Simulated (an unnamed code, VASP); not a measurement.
## GaBiH2: VASP beside the unnamed code

File INCAR:

```
PREC = Accurate ; ENCUT = 520
EDIFF = 1E-7 ; ISMEAR = 0
SIGMA = 0.02 ; LREAL = F
LASPH = T ; NELM = 100
ALGO = Fast ; ISIF = 2
LWAVE = F ; LCHARG = F
LDIPOL = T ; IDIPOL = 3
DIPOL = 0.5 0.5 0.498 ; GGA = PE
IVDW = 12 ; NBANDS = 23
```

Contents of KPOINTS:

```
regular mesh
0
Gamma
  9 9 1
```

The input POSCAR:

```
GaBiH2
1.0
    4.6580000000      0.0000000000      0.0000000000
   -2.3290000000      4.0339463308      0.0000000000
    0.0000000000      0.0000000000     32.0000000000
Ga Bi H
1 1 2
Direct
    0.3333333333      0.6666666667      0.5124250044
    0.6666666667      0.3333333333      0.4869370732
    0.3333333333      0.6666666667      0.5615532371
    0.6666666667      0.3333333333      0.4309594871
```

Input for the unnamed code:

```yaml
crystal:
  lattice:
    - [4.658, 0.0, 0.0]
    - [-2.329, 4.0339463308, 0.0]
    - [0.0, 0.0, 32.0]
  atoms:
    - { symbol: Ga, position: [0.3333333333, 0.6666666667, 0.5124250044] }
    - { symbol: Bi, position: [0.6666666667, 0.3333333333, 0.4869370732] }
    - { symbol: H, position: [0.3333333333, 0.6666666667, 0.5615532371] }
    - { symbol: H, position: [0.6666666667, 0.3333333333, 0.4309594871] }
  periodic: [true, true, false]
basis:
  ecutwfc: 420
kpoints:
  mp_grid: { grid: [9, 9, 1] }
hamiltonian:
  xc: pbe
  dispersion: d3bj
scf:
  occupations: { method: gaussian, width: 0.02 }
output:
  forces: true
  stress: true
  eigenvalues: true
```

Alike in both runs: task single point; functional PBE; dispersion D3(BJ); k mesh 9 × 9 × 1; occupations gaussian, width 0.02 eV; no spin polarisation.

|  | VASP | unnamed code |
| --- | --- | --- |
| version | VASP 6.6.1 | unnamed code |
| potentials or method | VASP PAW PBE potentials, release 64 (Ga_d, Bi_d, H) | scalar-relativistic, plane waves, PAW |
| plane-wave cutoff (eV) | 520 | 420 |
| valence electrons in the cell | 30 | 30 |

The unnamed code gave:

```
gap on the k mesh at the Fermi level (eV) : 0.14
least direct gap on the mesh (eV)         : 0.14
rms of the force components (eV/Å)        : 0.085
```

Task: Which values does VASP return?

Result: gap on the k mesh at the Fermi level (eV): 0.13; least direct gap on the mesh (eV): 0.13; rms of the force components (eV/Å): 0.077.

Atom by atom the forces differ by 0.010 eV/Å (rms over components).

Caveats: spin-orbit coupling is left out, which as a rule narrows the gap of such compounds by several tenths of an eV. Expect the measured gap to be larger: semilocal functionals such as PBE lack the derivative discontinuity.

Cost of the runs:

|  | VASP | unnamed code |
| --- | --- | --- |
| wall time | not given | 14 s |
| run on | 1 core | 1 thread |
| processor | Intel Xeon Platinum 8488C (Sapphire Rapids) | Arm Neoverse V2 |
| launch command | `mpirun -np 1 vasp_std > vasp.out` | `dft run input.yaml --threads 1 --pin off --max-ram 3072MiB --backend cpu --events-out ev --progress --plain --runs-dir out` |

Each run was timed once on a host shared with other jobs, which can slow it. A time includes anything else that the run computed. The unnamed code was a development build. These times show the scale of the cost.
